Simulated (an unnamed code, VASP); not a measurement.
## BAs (honeycomb BAs, 1 layer): VASP beside the unnamed code

Aim: how closely do two programs agree when they are given the same cell, functional and k mesh? The structure shown is the end of the unnamed-code relaxation below.

Calculated with the unnamed code; plane waves, with VASP 6.6.1 beside it; PBE.

## (1) The structure

The cell holds 2 atoms: 1 As and 1 B. Its edges and angles: a = 3.384 Å, b = 3.384 Å, c = 15.000 Å, α = 90.0°, β = 90.0°, γ = 120.0°. Vacuum lies along c.

## (2) the unnamed code: relaxation, PBE

The unnamed code runs on its default PAW (the set named soft_2) files.

This run makes the geometry at which the two programs are then compared.

Input file input.yaml:

```yaml
crystal:
  lattice:
    - [3.39, 0.0, 0.0]
    - [-1.695, 2.9358261188, 0.0]
    - [0.0, 0.0, 15.0]
  atoms:
    - { symbol: As, position: [0.6666666667, 0.3333333333, 0.5] }
    - { symbol: B, position: [0.3333333333, 0.6666666667, 0.5] }
kpoints:
  mp_grid: { grid: [12, 12, 1] }
hamiltonian:
  xc: pbe
scf:
  occupations: { method: fermi_dirac, width: 0.05 }
  convergence: { dr2_threshold: 1.0e-08 }
efield:
  axis: 3
  dipole_correction: true
  ramp_position: 0.97
  ramp_width: 0.04
relax:
  f_tol: 0.01
  cell: { fix: [c, alpha, beta] }
output:
  write_potential: true
  write_density: true
  volumetric_format: npy
```

Command:

```sh
$ dft run input.yaml --threads 2 --pin off --max-ram 4096MiB --backend cpu --events-out ev --progress --plain --runs-dir out
```

Numbers of over 12 decimals in the logs are rounded to 6 here.

The log of the run:

```text
Warning: relax.cell: scf.convergence.dr2_threshold = 1e-8 eV is looser than the 2e-10 eV advised for a relaxation that steers and ends on the stress (1e-10 eV for each atom of the cell: 2). What an SCF threshold leaves in a stress goes as its square root, and in the free energy as the threshold itself, and one threshold admits the most on a small cell: [figures from the program's tests cut] Set scf.convergence.dr2_threshold to 2e-10 eV or tighter. The threshold is an SCF's pass mark: one that does not reach it within its budget of iterations ends unconverged, or closes short of it on a stop that the run arms, and scf.convergence.dr2_threshold's page says what that costs each kind of run
Engine: dft, x86_64-unknown-linux-gnu
Pseudopotentials: kind: paw
Pseudopotential: As, paw, valence charge 15, recommended cutoff 420 eV (normal), As.paw
Pseudopotential: B, paw, valence charge 3, recommended cutoff 420 eV (normal), B.paw
Functional definition: PBE
  parameter kappa = 0.804
  parameter beta = 0.066725
  exchange = pbe_x(kappa = kappa, mu = beta*pi^2/3)
  correlation = pbe_c(beta = beta)
Crystal: 2 atoms, lattice volume = 149.287 Å³
Basis set: ecut = 420 eV, 2907 PW (Γ), exchange–correlation on 48×48×216 points (8 copies of the dense FFT grid, shifted against one another)
Bands: 13, of which v1, the nominal top of the filled ones, is band 9 counted from 1 (8 counted from 0)
Symmetry: 6 space group operations
k-points: 19 of 144 (time reversal used)
Non-local potential: As, projectors of the file, l = 0: 2, l = 1: 2, l = 2: 3, l = 3: 1
Non-local potential: B, projectors of the file, l = 0: 2, l = 1: 2, l = 2: 1
PAW form: soft (Blöchl's): semilocal exchange-correlation on the pseudo side does not see the compensation charge
PAW one-centre angular grid: As, 590 points (default); XC on 64 Gauss nodes
PAW one-centre angular grid: B, 110 points (default); XC on 64 Gauss nodes
Initial density: superposition of atomic densities (neutral atoms: chi_scale 0, normalization atom), corrected by the library's trained network
Initial wavefunctions: pseudopotential atomic-orbital guess
Functional: x = pbe(κ = 0.804, μ = 0.219515), c = pbe(β = 0.066725)
SCF iter   1: F=—  HF=-5011.340217 eV  |F-HF|=—  |Δ(HF+E_count)|=         —  Δρ=1.36e-3  dr2=2.75e-3  ethr=1.77e-3  p=-0.001 e·Å  D=-8.88e-4 V/Å  ΔV_dip=0.01 eV  dr2_dipole=8.68e-7  V_vac-E_F(+/−)=4.55/4.53 eV  ⟨swp⟩=6.3  Hψ=1529  notcnv=0
efield: sawtooth ramp at fractional position 0.9700 (set: `efield.ramp_position`, or a place that a band, a saddle search or an elastic batch's reference lends), width 0.0400; the density the first Hamiltonian is built on has a dipole p = -0.001 e·Å; the dipole correction subtracts the counter field D = -8.88e-4 V/Å, which shifts the + side's vacuum level by +0.01 eV against the − side's; the planar-averaged density in the ramp window peaks in size at 7.3e-5 e/Å³
preconditioner: auto → none  [insulator: Δε(μ)=0.729 eV  Ē_g=10.921 eV  σ=0.050 eV  W_gap=1.00  n_scr=8 (ndim 8)  ℏωp=8.6 eV  f_vac=0.719  D(μ)=0.00/eV (n_scr^D=0)  ε∞_Penn≈1.6]
SCF iter   2: F=—  HF=-5011.342327 eV  |F-HF|=—  |Δ(HF+E_count)|=   2.11e-3  Δρ=5.12e-4  dr2=3.45e-4  ethr=1.53e-5  p=-0.000 e·Å  D=-1.63e-4 V/Å  ΔV_dip=0.00 eV  dr2_dipole=3.83e-8  V_vac-E_F(+/−)=4.53/4.53 eV  ⟨swp⟩=2.1  Hψ=527  notcnv=0
SCF iter   3: F=—  HF=-5011.342890 eV  |F-HF|=—  |Δ(HF+E_count)|=   5.63e-4  Δρ=2.63e-4  dr2=8.33e-5  ethr=1.92e-6  p=-0.000 e·Å  D=-3.13e-4 V/Å  ΔV_dip=0.00 eV  dr2_dipole=2.34e-7  V_vac-E_F(+/−)=4.54/4.53 eV  ⟨swp⟩=2.0  Hψ=379  notcnv=0
SCF iter   4: F=—  HF=-5011.343052 eV  |F-HF|=—  |Δ(HF+E_count)|=   1.62e-4  Δρ=2.82e-5  dr2=3.10e-6  ethr=4.63e-7  p=0.000 e·Å  D=3.02e-4 V/Å  ΔV_dip=-0.00 eV  dr2_dipole=5.65e-7  V_vac-E_F(+/−)=4.53/4.54 eV  ⟨swp⟩=2.0  Hψ=392  notcnv=0
SCF iter   5: F=—  HF=-5011.343051 eV  |F-HF|=—  |Δ(HF+E_count)|=   4.33e-7  Δρ=1.67e-5  dr2=4.63e-7  ethr=1.72e-8  p=-0.000 e·Å  D=-9.33e-5 V/Å  ΔV_dip=0.00 eV  dr2_dipole=5.83e-8  V_vac-E_F(+/−)=4.54/4.53 eV  ⟨swp⟩=2.7  Hψ=391  notcnv=0
SCF iter   6: F=—  HF=-5011.343051 eV  |F-HF|=—  |Δ(HF+E_count)|=   2.11e-7  Δρ=6.93e-6  dr2=5.61e-8  ethr=2.57e-9  p=0.000 e·Å  D=2.98e-5 V/Å  ΔV_dip=-0.00 eV  dr2_dipole=5.41e-9  V_vac-E_F(+/−)=4.54/4.54 eV  ⟨swp⟩=3.0  Hψ=442  notcnv=0
SCF iter   7: F=-5011.343051 eV  HF=-5011.343051 eV  |F-HF|=7.01e-9  |Δ(HF+E_count)|=   4.05e-8  Δρ=1.87e-6  dr2=3.78e-9  ethr=5.56e-11  p=0.000 e·Å  D=4.88e-6 V/Å  ΔV_dip=-0.00 eV  dr2_dipole=1.31e-10  V_vac-E_F(+/−)=4.54/4.54 eV  ⟨swp⟩=8.9  Hψ=1349  notcnv=0
SCF 1 converged in 7 iterations: F = -5011.343051 eV  dr2 = 3.78e-9
[...]
preconditioner: auto → none  [insulator: Δε(μ)=0.754 eV  Ē_g=10.986 eV  σ=0.050 eV  W_gap=1.00  n_scr=8 (ndim 8)  ℏωp=8.6 eV  f_vac=0.715  D(μ)=0.00/eV (n_scr^D=0)  ε∞_Penn≈1.6]
SCF iter   2: F=—  HF=-5011.343403 eV  |F-HF|=—  |Δ(HF+E_count)|=   1.02e-5  Δρ=5.04e-5  dr2=4.91e-6  ethr=2.58e-7  p=-0.000 e·Å  D=-5.44e-6 V/Å  ΔV_dip=0.00 eV  dr2_dipole=1.71e-10  V_vac-E_F(+/−)=4.53/4.53 eV  ⟨swp⟩=2.0  Hψ=318  notcnv=0
[...]
SCF 3 converged in 5 iterations: F = -5011.343402 eV  dr2 = 2.20e-9
relax step   3: F+E_penalty+E_count = -5011.34340163 eV  Δ(F+E_penalty+E_count) = -7.256e-5 eV  max|allowed force component| = 3.630e-6 eV/Å  Δτ_max = 0.0000 Å  P = +0.000 GPa  Ω = 148.775 Å³  energy of the carried Pulay correction = +5.936e-5 eV  fix = [c, alpha, beta]  reactions: c +0.000 GPa  (5 SCF iters, accepted)
Initial wavefunctions: pseudopotential atomic-orbital guess (no wavefunctions were taken with the density)
iter 1 solved again at ethr=1.06e-7 eV; its pass at ethr=3.10e-3 eV (dr2=1.90e-5 eV) is discarded
SCF iter   1: F=—  HF=-5011.343336 eV  |F-HF|=—  |Δ(HF+E_count)|=         —  Δρ=3.33e-6  dr2=4.10e-9  ethr=1.06e-7  p=0.000 e·Å  D=6.47e-6 V/Å  ΔV_dip=-0.00 eV  dr2_dipole=2.80e-10  V_vac-E_F(+/−)=4.53/4.53 eV  ⟨swp⟩=4.2  Hψ=2372  notcnv=0
efield: sawtooth ramp at fractional position 0.9700 (set: `efield.ramp_position`, or a place that a band, a saddle search or an elastic batch's reference lends), width 0.0400; the density the first Hamiltonian is built on has a dipole p = 0.000 e·Å; the dipole correction subtracts the counter field D = 6.47e-6 V/Å, which shifts the + side's vacuum level by -0.00 eV against the − side's; the planar-averaged density in the ramp window peaks in size at 2.0e-7 e/Å³
eigensolver tolerance schedule: the retry pair's looser diagonalisation over-reported the residual by 4639.90 of it (diagonalisation noise at 0.19 of the residual, at the tolerance the schedule requests for it); recorded, not acted on — ethr = c·dr2/N_el stays at c = 1.0e-1
preconditioner: auto → none  [insulator: Δε(μ)=0.758 eV  Ē_g=10.982 eV  σ=0.050 eV  W_gap=1.00  n_scr=8 (ndim 8)  ℏωp=8.6 eV  f_vac=0.715  D(μ)=0.00/eV (n_scr^D=0)  ε∞_Penn≈1.6]
SCF iter   2: F=—  HF=-5011.343340 eV  |F-HF|=—  |Δ(HF+E_count)|=   4.20e-6  Δρ=1.75e-6  dr2=1.99e-9  ethr=2.28e-11  p=-0.000 e·Å  D=-6.57e-6 V/Å  ΔV_dip=0.00 eV  dr2_dipole=2.57e-10  V_vac-E_F(+/−)=4.53/4.53 eV  ⟨swp⟩=11.7  Hψ=1790  notcnv=0
SCF iter   3: F=-5011.343340 eV  HF=-5011.343340 eV  |F-HF|=4.64e-11  |Δ(HF+E_count)|=   2.38e-9  Δρ=9.44e-7  dr2=1.11e-9  ethr=1.10e-11  p=0.000 e·Å  D=5.45e-6 V/Å  ΔV_dip=-0.00 eV  dr2_dipole=2.00e-10  V_vac-E_F(+/−)=4.53/4.53 eV  ⟨swp⟩=5.8  Hψ=1309  notcnv=0
SCF 4 converged in 3 iterations: F = -5011.343340 eV  dr2 = 1.11e-9
relax step   4: F+E_penalty+E_count = -5011.34334038 eV  Δ(F+E_penalty+E_count) = +6.125e-5 eV  max|allowed force component| = 2.405e-6 eV/Å  Δτ_max = 0.0000 Å  P = -0.000 GPa  Ω = 148.775 Å³  fix = [c, alpha, beta]  reactions: c -0.000 GPa  stress off target by 5.78e-5 GPa on what of the cell is left free  SCF on the basis re-selected at this cell (its energy is not comparable with the rows above)  (3 SCF iters)
basis re-selected at this cell: Δ(F+E_penalty+E_count) = +6.125e-5 eV, ΔP = -0.000 GPa vs the last step (what re-selecting the basis moved, of the pressure what is left beyond the Pulay correction that the steps carried, after the strain that the cell walked since its last selection, with what the two solves' SCF thresholds leave and, on support functions, any second-order correction that the steps lacked; it is no m [...]
WARN: The output density's exchange-correlation potential varies sharply where the density is thin. Do not read a vacuum level from v_tot or v_xc, or from such a field of the output density. On a cell that repeats whose density bears no net charge and no dipole along the vacuum's axis use v_es (v_loc + v_h of the components); under efield.dipole_correction with no amplitude use v_es + v_field, which holds any externa [...]
SCF converged after 3 iterations
Free energy (F): -5011.343340 eV
Harris-Foulkes:  -5011.343340 eV  (|F-HF|=4.64e-11)
Internal energy: -5011.343328 eV  (E = F + TS)
E sigma→0 (E₀):  -5011.343334 eV
Entropy (-TS):   -0.000012 eV (-0.006 meV/atom)
Fermi energy:    -1.652975 eV
Dipole field:    D = -0.000017 V/Å  (p = -0.000014 e·Å, saw-weighted, corrected)
Work function:   Φ+ = 4.5294 eV   Φ− = 4.5292 eV
Levels:          The Fermi level and band energies are counted from a zero that moves with the ramp; work functions are not
--- Per-component energies (eV) ---
  E_band       = -440.020762
  E_kinetic    = 149.268653
  E_local      = -7515.821754  (includes V_loc(G=0)·N_el)
  E_nonlocal   = -657.571326
  E_hartree    = 3736.077714
  E_xc         = -109.689195
  E_vxc        = -115.216511  (∫ρ·V_xc dr)
  E_paw        = -1915.168333  (= ΣΔE_a)
  E_vpaw       = 227.164446  (= ΣTr[D̂ρ^β])
  E_aug_tail   = 0.000004  (compensation charges beyond the density's cutoff)
  E_efield     = 0.000000  (sawtooth field / dipole correction)
  E_vefield    = 0.000045  (∫n·V_field dr)
  E_ewald      = 1301.560907
  E_smearing   = -0.000012  (= −TS)
  E_closure    = -0.000000  (closes the sum)
  Σ components = -5011.343340   (vs F -5011.343340, Δ=0.00e0)
--- Forces (eV/Å), atoms counted from 1 ---
  atom   1  As     0.00000000     0.00000000     0.00001054
  atom   2  B     -0.00000000    -0.00000000     0.00001535
  max |Σ_I F_I| component: 2.59e-5 eV/Å
--- Stress (GPa, compression-positive) ---
       -0.000058      -0.000000      -0.000000
       -0.000000      -0.000058      -0.000000
       -0.000000      -0.000000      -0.000182
  P = ⅓ Tr σ = -0.0001 GPa (-0.001 kbar)
--- Band table (eV; the first three rows and the last of 19) ---
  k-point 0: bands = [... 5 lower, -15.8523, -5.9487, -3.5658, -3.5658, 1.5677, 1.7601, 2.7328, 2.7876]
  k-point 1: bands = [... 5 lower, -15.7564, -5.8400, -4.2005, -3.7753, 1.6986, 1.9120, 2.8486, 3.0459]
  k-point 2: bands = [... 5 lower, -15.4720, -5.5777, -5.5170, -4.2611, 1.6145, 2.0870, 3.1803, 3.7411]
  k-point 18: bands = [... 5 lower, -12.9667, -9.9208, -8.0127, -2.0322, -1.2737, 4.3884, 4.5747, 6.4466]
--- Relaxed structure (3 steps of the walk, 3 accepted, 1 SCFs on fresh bases) ---
  F+E_penalty+E_count = -5011.34334038 eV   max|allowed force component| = 2.405e-6 eV/Å   (the final SCF, on the basis selected at the relaxed cell)
  cell:  # Å, volume = 148.7749 Å³
    - [3.384183, 0.0, 0]
    - [-1.692092, 2.930789, 0]
    - [0, 0, 15.0]
  atoms:
    - { symbol: As, position: [0.666667, 0.333333, 0.500000] }
    - { symbol: B, position: [0.333333, 0.666667, 0.500000] }
```

Wall time 15 s (2 threads of Intel Xeon Platinum 8259CL at 2.50GHz (Skylake/Cascade Lake), shared host); peak memory 0.48 GiB.

## (3) VASP: single point, PBE

The same cell, functional, mesh and smearing now go to VASP, with its own data sets.

Lines of VASP's logs that name or quote its potential files are left out.

Input file INCAR:

```
SYSTEM = BAs
PREC = Accurate
ENCUT = 500
EDIFF = 1E-06
NELM = 120
ISMEAR = -1
SIGMA = 0.05
LREAL = .FALSE.
ALGO = Normal
GGA = PE
NBANDS = 10
LORBIT = 11
LWAVE = .FALSE.
LCHARG = .FALSE.
ISIF = 2
LDIPOL = .TRUE.
IDIPOL = 3
DIPOL = 0.5 0.5 0.5
LVHAR = .TRUE.
LASPH = .TRUE.
GGA_COMPAT = .FALSE.
EFERMI = MIDGAP
NELMDL = -8
```

Input file POSCAR:

```
BAs
1.0
    3.3841830914      0.0000000000      0.0000000000
   -1.6920915457      2.9307885282      0.0000000000
    0.0000000000      0.0000000000     15.0000000000
As B
1 1
Direct
    0.6666666667      0.3333333333      0.4999998767
    0.3333333334      0.6666666666      0.4999998767
```

Input file KPOINTS:

```
Automatic mesh
0
Gamma
12 12 1
0 0 0
```

Potentials, in the order of the species: As and B (PBE family, release 64).

Command:

```sh
$ mpirun -np 1 vasp_std
```

The log of the run:

```text
[banner, memory and clock lines left out]
running    1 mpi-ranks, on    1 nodes
 distrk:  each k-point on    1 cores,    1 groups
 distr:  one band on    1 cores,    1 groups

 POSCAR found type information on POSCAR AsB
 POSCAR found :  2 types and       2 ions
 LDA part: xc-table for (Slater+PW92), standard interpolation
 POSCAR, INCAR and KPOINTS ok, starting setup
 FFT: planning ... GRIDC
 FFT: planning ... GRID_SOFT
 FFT: planning ... GRID
 WAVECAR not read
 entering main loop
       N       E                     dE             d eps       ncg     rms          rms(c)
DAV:   1     0.418558934756E+02    0.41856E+02   -0.25884E+03   380   0.526E+02
DAV:   2    -0.822170332270E+01   -0.50078E+02   -0.46047E+02   576   0.971E+01
DAV:   3    -0.112950185558E+02   -0.30733E+01   -0.30671E+01   496   0.318E+01
DAV:   4    -0.113318834536E+02   -0.36865E-01   -0.36860E-01   608   0.386E+00
DAV:   5    -0.113319912473E+02   -0.10779E-03   -0.10779E-03   526   0.173E-01
DAV:   6    -0.113319918976E+02   -0.65034E-06   -0.65079E-06   578   0.133E-02
DAV:   7    -0.113319919003E+02   -0.26589E-08   -0.26627E-08   548   0.723E-04
DAV:   8    -0.113319919009E+02   -0.66007E-09   -0.38714E-10   494   0.554E-05    0.491E+00
DAV:   9    -0.107414309702E+02    0.59056E+00   -0.26683E+00   458   0.596E+00    0.239E+00
DAV:  10    -0.106690808739E+02    0.72350E-01   -0.12116E-01   550   0.194E+00    0.111E+00
DAV:  11    -0.106444064345E+02    0.24674E-01   -0.56991E-02   512   0.114E+00    0.194E-01
DAV:  12    -0.106436120042E+02    0.79443E-03   -0.13009E-03   560   0.192E-01    0.122E-01
DAV:  13    -0.106420948963E+02    0.15171E-02   -0.10609E-03   480   0.172E-01    0.676E-02
DAV:  14    -0.106420995789E+02   -0.46826E-05   -0.86375E-05   472   0.410E-02    0.461E-02
DAV:  15    -0.106422654447E+02   -0.16587E-03   -0.53287E-04   396   0.859E-02    0.362E-02
DAV:  16    -0.106423726416E+02   -0.10720E-03   -0.82286E-05   470   0.373E-02    0.553E-03
DAV:  17    -0.106425773575E+02   -0.20472E-03   -0.13928E-05   458   0.159E-02    0.177E-02
DAV:  18    -0.106428526378E+02   -0.27528E-03   -0.50417E-05   422   0.241E-02    0.943E-03
DAV:  19    -0.106428791081E+02   -0.26470E-04   -0.27911E-06   506   0.712E-03    0.529E-03
DAV:  20    -0.106429014424E+02   -0.22334E-04   -0.21010E-06   414   0.502E-03    0.123E-03
DAV:  21    -0.106429064305E+02   -0.49881E-05   -0.36272E-07   460   0.208E-03    0.167E-03
DAV:  22    -0.106429072901E+02   -0.85958E-06   -0.40974E-08   460   0.704E-04
   1 F= -.10642907E+02 E0= -.10642901E+02  d E =-.131824E-04
```

From OUTCAR (step 3):

```text
ion  position               nearest neighbor table
   1  0.667  0.333  0.500-   2 1.95   2 1.95   2 1.95
   2  0.333  0.667  0.500-   1 1.95   1 1.95   1 1.95

  LATTYP: Found a hexagonal cell.
 ALAT       =     3.3841830914
 C/A-ratio  =     4.4323842992

 Subroutine GETGRP returns: Found 12 space group operations
 (whereof 12 operations were pure point group operations)

The static configuration has the point symmetry D_3h.

 Found     19 irreducible k-points:

   k-points           NKPTS =     19   k-points in BZ     NKDIM =     19   number of bands    NBANDS=     10

   dimension x,y,z NGX =    28 NGY =   28 NGZ =  112
   dimension x,y,z NGXF=    56 NGYF=   56 NGZF=  224

   ENCUT  =  500.0 eV  36.75 Ry    6.06 a.u.   6.17  6.17 27.35*2*pi/ulx,y,z

   NELECT =       8.0000    total number of electrons

 k-points in reciprocal lattice and weights: Automatic mesh
   0.00000000  0.00000000  0.00000000       0.007
   0.08333333  0.00000000  0.00000000       0.042
   0.16666667  0.00000000  0.00000000       0.042
   0.25000000 -0.00000000  0.00000000       0.042
   0.33333333  0.00000000  0.00000000       0.042
   0.41666667  0.00000000  0.00000000       0.042
   0.50000000 -0.00000000  0.00000000       0.021
   0.08333333  0.08333333  0.00000000       0.042
   0.16666667  0.08333333  0.00000000       0.083
[...]
0.33333333  0.25000000  0.00000000       0.083
   0.33333333  0.33333333  0.00000000       0.014

 dipolmoment           0.000000      0.000000      0.000016 electrons x Angstroem

 average (electrostatic) potential at core
       1 -57.5171       2 -36.0662

 E-fermi :  -2.5682

 k-point     1 :       0.0000    0.0000    0.0000
  band No.  band energies     occupation
      1     -16.7584      2.00000
      2      -6.8663      2.00000
      3      -4.4724      2.00000
      4      -4.4724      2.00000
      5       0.6519      0.00000
      6       0.8607      0.00000
      7       1.8274      0.00000
      8       1.8690      0.00000
      9       1.8690      0.00000
    ...

 k-point     2 :       0.0833    0.0000    0.0000
  band No.  band energies     occupation
      1     -16.6622      2.00000
      2      -6.7576      2.00000
      3      -5.1073      2.00000
      4      -4.6824      2.00000
      5       0.7816      0.00000
      6       1.0071      0.00000
      7       1.9430      0.00000
      8       2.1318      0.00000
      9       2.2889      0.00000
    ...

 k-point     3 :       0.1667    0.0000    0.0000
  band No.  band energies     occupation
      1     -16.3772      2.00000
      2      -6.4857      2.00000
      3      -6.4345      2.00000
      4      -5.1691      2.00000
      5       0.7015      0.00000
      6       1.1718      0.00000
      7       2.2735      0.00000
      8       2.8214      0.00000
      9       3.1547      0.00000
    ...

  Total        0.1922412      0.1922412     -0.0047202      0.0000000      0.0000000     -0.0000000
  in kB        2.0702718      2.0702718     -0.0508324      0.0000000      0.0000000     -0.0000000
  external PRESSURE =       1.3632371 kB  Pullay stress =       0.0000000 kB

  energy-cutoff  :      500.00
  volume of cell :      148.77
      direct lattice vectors                 reciprocal lattice vectors
     3.384183091  0.000000000  0.000000000     0.295492287  0.170602551  0.000000000
    -1.692091546  2.930788528  0.000000000     0.000000000  0.341205102  0.000000000
     0.000000000  0.000000000 15.000000000     0.000000000  0.000000000  0.066666667

 POSITION                                       TOTAL-FORCE (eV/Angst)
 -----------------------------------------------------------------------------------
      1.69209      0.97693      7.50000         0.000000      0.000000      0.000000
      0.00000      1.95386      7.50000        -0.000000     -0.000000      0.000000
 -----------------------------------------------------------------------------------
    total drift:                               -0.000000      0.000000      0.001543

  FREE ENERGIE OF THE ION-ELECTRON SYSTEM (eV)
  ---------------------------------------------------
  free  energy   TOTEN  =       -10.6429072901 eV

  energy  without entropy=      -10.6428941077  energy(sigma->0) =      -10.64290070

 vacuum level on the upper side and lower side of the slab         1.959         1.959

 total charge
# of ion       s       p       d       tot
------------------------------------------
    1        1.166   1.709   0.071   2.945
    2        0.682   1.155   0.000   1.837
--------------------------------------------------
tot          1.848   2.864   0.071   4.782

[... 3 further parts left out ...]
```

## (4) Side by side

Known differences besides the potentials themselves: the data sets hold 18 valence electrons in the unnamed code (on its default PAW (the set named soft_2) files) and 8 in VASP; the cutoff is 420 eV in the unnamed code and 500 eV in VASP; the unnamed code's pressure holds a Pulay correction, VASP's none. Total energies have different zeros and are not compared.

Compared:

```csv
quantity,unnamed code,VASP,difference
pressure (GPa),0.00,0.14,-0.14
gap on the k mesh (eV),0.758,0.749,+0.009
```

A gap on the mesh is an upper bound, since the band edges may lie between its points. Where the cell holds vacuum, a pressure given here is an average over it and none of the material.

## (5) What came out

| Item | Value |
| --- | --- |
| difference in gap on the k mesh (single point, PBE) | 0.0095 eV |

The difference in gap on the k mesh is 0.0095 eV (single point, PBE), within the 0.08 eV picked in this series as the mark of a large difference. The data sets hold unlike numbers of valence electrons (18 in the unnamed code and 8 in VASP), so part of the differences may come from the potentials. Such differences can come from data sets, numerical settings and the points named under the comparisons, not from the functional's error against experiment.

[Lines on the potential files, build, host, timing and source positions are cut from VASP's logs without a mark.]

[Logs are printed without paths, hosts, clocks, repeated set-up lines and the standing remarks that a program may print on its own settings, such as how far it seeks lower states.]

[Hosts, paths, dates, database ids (printed as entryN), source tags and the programs' standing remarks are cut or masked in the printed files.]

[VASP runs that did not converge can be left out without a line of their own.]
